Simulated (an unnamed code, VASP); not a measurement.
# W2N: VASP beside the unnamed code

One calculation is typed for both programs; each brings its own data sets. How far apart do they land? The cell is taken from a series of runs on this material, whose earlier steps may have relaxed, scaled, displaced or heated it; both programs get it as it stands.

Method: plane waves, with VASP 6.6.1 beside it; PBE, in the unnamed code.

### Step 1. Starting point

The cell holds 3 atoms: 1 N and 2 W. Cell: a = 2.891 Å, b = 2.808 Å, c = 29.624 Å, α = 90.0°, β = 90.0°, γ = 121.0°. Vacuum lies along c.

### Step 2. The unnamed code: zone-centre phonons, PBE

The unnamed code runs on its PAW soft_1 files.

Second derivatives magnify differences that forces hide, and they need a tight electronic threshold.

File input.yaml:

```yaml
crystal:
  lattice:
    - [2.8908605691, 0.0, 0.0]
    - [-1.4454302846, 2.4072679729, 0.0]
    - [0.0, 0.0, 29.6237063742]
  atoms:
    - { symbol: "N", position: [0.0, 0.0, 0.3375674831] }
    - { symbol: W, position: [0.3387147543, 0.6774295086, 0.3850806675] }
    - { symbol: W, position: [0.6612852457, 0.3225704914, 0.2900542987] }
  periodic: [true, true, false]
kpoints:
  mp_grid: { grid: [18, 18, 1] }
hamiltonian:
  xc: pbe
  pseudopotentials: { kind: paw, paw: { folder: soft_1 } }
scf:
  occupations: { method: methfessel_paxton, width: 0.2 }
output:
  eigenvalues: true
phonons:
  method: dfpt
```

On the command line:

```console
dft run input.yaml --threads 4 --pin off --max-ram 16384MiB --backend cpu --events-out ev --progress --plain --runs-dir out
```

Numbers of over 12 decimals in the logs are rounded to 6 here.

Output:

```text
Warning: crystal.symmetry: narrowed to the stabiliser of the run's FFT grids — unitary ops 4 → 2. A phonons.method: dfpt run fills in the rows of the dynamical matrix that it does not solve by its symmetry operations, which is exact only for operations that map its FFT grids onto themselves: filled in by any other, the frequencies could depend on the order in which like atoms are typed, or, by more than the grids' own error, on where the crystal sits among the grids' points. Excluded: 2 operations. The run can therefore solve more perturbations, solve them on more k-points, or both, and cost more. [rest of the remark cut]
Engine: dft, aarch64-unknown-linux-gnu
Pseudopotentials: kind: paw
Pseudopotential: N, paw, valence charge 5, recommended cutoff 420 eV (normal), soft_1/N.paw
Pseudopotential: W, paw, valence charge 14, recommended cutoff 420 eV (normal), soft_1/W.paw
Functional definition: PBE
  parameter kappa = 0.804
  parameter beta = 0.066725
  exchange = pbe_x(kappa = kappa, mu = beta*pi^2/3)
  correlation = pbe_c(beta = beta)
Crystal: 3 atoms, lattice volume = 206.154 Å³
Basis set: ecut = 420 eV, 4047 PW (Γ), exchange–correlation on 40×40×400 points (8 copies of the dense FFT grid, shifted against one another)
Bands: 21, of which v1, the nominal top of the filled ones, is band 17 counted from 1 (16 counted from 0)
Symmetry: 4 space group operations
k-points: 91 of 324 (irreducible under 2 space group operations, time reversal used)
Non-local potential: N, projectors of the file, l = 0: 2, l = 1: 2, l = 2: 1
Non-local potential: W, projectors of the file, l = 0: 3, l = 1: 2, l = 2: 2, l = 3: 1
PAW form: soft (Blöchl's): semilocal exchange-correlation on the pseudo side does not see the compensation charge
PAW one-centre angular grid: N, 110 points (default); XC on 64 Gauss nodes
PAW one-centre angular grid: W, 590 points (default); XC on 64 Gauss nodes
Initial density: superposition of atomic densities (neutral atoms: chi_scale 0, normalization atom)
Initial wavefunctions: pseudopotential atomic-orbital guess
Functional: x = pbe(κ = 0.804, μ = 0.219515), c = pbe(β = 0.066725)
SCF iter   1: F=—  HF=-21154.783139 eV  |F-HF|=—  |Δ(HF+E_count)|=         —  Δρ=5.37e-2  dr2=8.09e0  ethr=3.10e-3  ⟨swp⟩=11.5  Hψ=15579  notcnv=0
preconditioner: auto → LDOS  [metal: Δε(μ)=0.013 eV  Ē_g=8.221 eV  σ=0.200 eV  W_gap=0.05  n_scr=18 (ndim 8)  ℏωp=10.7 eV  f_vac=0.739  D(μ)=2.04/eV (n_scr^D=12)  β→1.0]
SCF iter   2: F=—  HF=-21153.218459 eV  |F-HF|=—  |Δ(HF+E_count)|=    1.56e0  S|Δr|=    0.00e0  Δρ=2.96e-2  dr2=1.50e0  ethr=3.10e-3  ⟨swp⟩=11.5  Hψ=24166  notcnv=0
automatic band count: the SCF goes on with 25 bands, as 21 were too few: they end inside the smearing window of the response
SCF iter   3: F=—  HF=-21152.894057 eV  |F-HF|=—  |Δ(HF+E_count)|=   3.24e-1  S|Δr|=    0.00e0  Δρ=3.91e-3  dr2=3.56e-2  ethr=3.10e-3  ⟨swp⟩=3.3  Hψ=5647  notcnv=0  defer=164
SCF iter   4: F=—  HF=-21152.896808 eV  |F-HF|=—  |Δ(HF+E_count)|=   2.75e-3  S|Δr|=    0.00e0  Δρ=1.14e-3  dr2=4.29e-3  ethr=1.08e-4  ⟨swp⟩=3.3  Hψ=4488  notcnv=0  defer=164
SCF iter   5: F=—  HF=-21152.895976 eV  |F-HF|=—  |Δ(HF+E_count)|=   8.31e-4  S|Δr|=    0.00e0  Δρ=3.94e-4  dr2=2.94e-4  ethr=1.30e-5  ⟨swp⟩=4.0  Hψ=4779  notcnv=0  defer=164
SCF iter   6: F=—  HF=-21152.896045 eV  |F-HF|=—  |Δ(HF+E_count)|=   6.84e-5  S|Δr|=    0.00e0  Δρ=1.15e-4  dr2=4.03e-5  ethr=8.92e-7  ⟨swp⟩=3.6  Hψ=4802  notcnv=0  defer=164
SCF iter   7: F=—  HF=-21152.896051 eV  |F-HF|=—  |Δ(HF+E_count)|=   6.55e-6  S|Δr|=    0.00e0  Δρ=3.98e-5  dr2=5.09e-6  ethr=1.22e-7  ⟨swp⟩=3.9  Hψ=4118  notcnv=0  defer=164
SCF iter   8: F=—  HF=-21152.896051 eV  |F-HF|=—  |Δ(HF+E_count)|=   1.58e-7  S|Δr|=    0.00e0  Δρ=7.45e-6  dr2=3.12e-7  ethr=1.54e-8  ⟨swp⟩=3.6  Hψ=4582  notcnv=0  defer=164
SCF iter   9: F=—  HF=-21152.896029 eV  |F-HF|=—  |Δ(HF+E_count)|=   2.20e-5  S|Δr|=    0.00e0  Δρ=2.69e-6  dr2=1.93e-8  ethr=9.45e-10  ⟨swp⟩=3.5  Hψ=4140  notcnv=0  defer=164
SCF iter  10: F=—  HF=-21152.896029 eV  |F-HF|=—  |Δ(HF+E_count)|=   1.04e-8  S|Δr|=    0.00e0  Δρ=4.94e-7  dr2=3.78e-10  ethr=5.85e-11  ⟨swp⟩=4.1  Hψ=4729  notcnv=0  defer=164
SCF iter  11: F=—  HF=-21152.896029 eV  |F-HF|=—  |Δ(HF+E_count)|=   3.40e-9  S|Δr|=    0.00e0  Δρ=1.11e-7  dr2=1.67e-11  ethr=1.15e-12  ⟨swp⟩=4.1  Hψ=5314  notcnv=0  defer=164
SCF iter  12: F=-21152.896029 eV  HF=-21152.896029 eV  |F-HF|=7.28e-12  |Δ(HF+E_count)|=  4.91e-10  S|Δr|=    0.00e0  Δρ=2.17e-8  dr2=6.15e-13  ethr=1.00e-12  ⟨swp⟩=25.6  Hψ=20238  notcnv=0
SCF 1 converged in 12 iterations: F = -21152.896029 eV  dr2 = 6.15e-13
  greatest PAW one-centre occupation: 0.999 electrons in one spin orbital (limit 2), on the W atom at site 2 (counted from 0), in its partial waves of l = 0
DFPT response loops at Γ: preconditioner auto → none (partly filled bands, converged f_vac=0.743); β = 0.50; Broyden in place of MSR1
SCF converged after 12 iterations
Stability not checked: this state was not tested for a lower state beside it, because cold or Methfessel-Paxton smearing, or corrected tetrahedra, fill the levels in a way that the test cannot read (fill_not_monotonic; see scf.lower_state_search)
Free energy (F): -21152.896029 eV
Harris-Foulkes:  -21152.896029 eV  (|F-HF|=7.28e-12)
Internal energy: -21152.897177 eV  (E = F + TS)
E sigma→0 (E₀):  -21152.896316 eV
Entropy (-TS):   0.001147 eV (0.382 meV/atom)
Fermi energy:    -5.211644 eV
--- Per-component energies (eV) ---
  E_band       = -1033.679225
  E_kinetic    = 967.350860
  E_local      = -83699.545814  (includes V_loc(G=0)·N_el)
  E_nonlocal   = -15.316362
  E_hartree    = 41295.359032
  E_xc         = -590.923827
  E_vxc        = -532.913470  (∫ρ·V_xc dr)
  E_paw        = -17283.100368  (= ΣΔE_a)
  E_vpaw       = -343.973602  (= ΣTr[D̂ρ^β])
  E_aug_tail   = 0.001117  (compensation charges beyond the density's cutoff)
  E_ewald      = 38173.278186
  E_smearing   = 0.001147  (= −TS)
  E_closure    = -0.000000  (closes the sum)
  Σ components = -21152.896029   (vs F -21152.896029, Δ=0.00e0)
--- Band table (eV; the first three rows and the last of 91) ---
  k-point 0: bands = [... 13 lower, -6.7563, -6.7514, -6.5219, -5.9942, -5.8934, -4.9538, -4.1976, -4.0899, ... 4 higher]
  k-point 1: bands = [... 13 lower, -6.7296, -6.6478, -6.6368, -6.3863, -5.5801, -5.0028, -4.3772, -3.9895, ... 4 higher]
  k-point 2: bands = [... 13 lower, -7.2855, -6.7247, -6.3584, -6.2829, -5.4281, -5.0308, -4.6350, -3.8078, ... 4 higher]
  k-point 90: bands = [... 13 lower, -7.1213, -7.0858, -6.5553, -5.0132, -4.0730, -3.5292, -2.5061, -2.0575, ... 4 higher]
  ° read free of the cell's end (the report's vacuum.weakly_bound_levels)
--- Phonons (Γ-DFPT): 9 representative perturbations + reference, on 91 of 324 k-points (Σ response iterations 48) ---
  ASR residual: 8.944e-5 → 0.000e0 eV/Å²; symmetrization residual: 1.190e-5 eV/Å²
  The last average, over the group as it would stand without the narrowing to the FFT grids, took up to 2.074e-6 eV/Å² of the zone centre's force constants
  ASR residual per site (eV/Å²): 1.89e-5 8.82e-5 8.94e-5
  Γ frequencies (cm⁻¹): 0.00 0.00 0.00 74.94 83.42 137.19 238.37 271.08 597.54
  non-analytic LO–TO correction: not included (Born effective charges unavailable; polar crystals: no LO–TO splitting at Γ)
```

Run time: 2.5 min. Hardware: 4 threads of Arm Neoverse V1, shared host; peak memory 1.4 GiB.

[end of part 1 of 2]

[Lines on the potential files, build, host, timing and source positions are cut from VASP's logs without a mark.]

[Logs are printed without paths, hosts, clocks, repeated set-up lines and the standing remarks that a program may print on its own settings, such as how far it seeks lower states.]

[Hosts, paths, dates, database ids (printed as entryN), source tags and the programs' standing remarks are cut or masked in the printed files.]

[VASP runs that did not converge can be left out without a line of their own.]
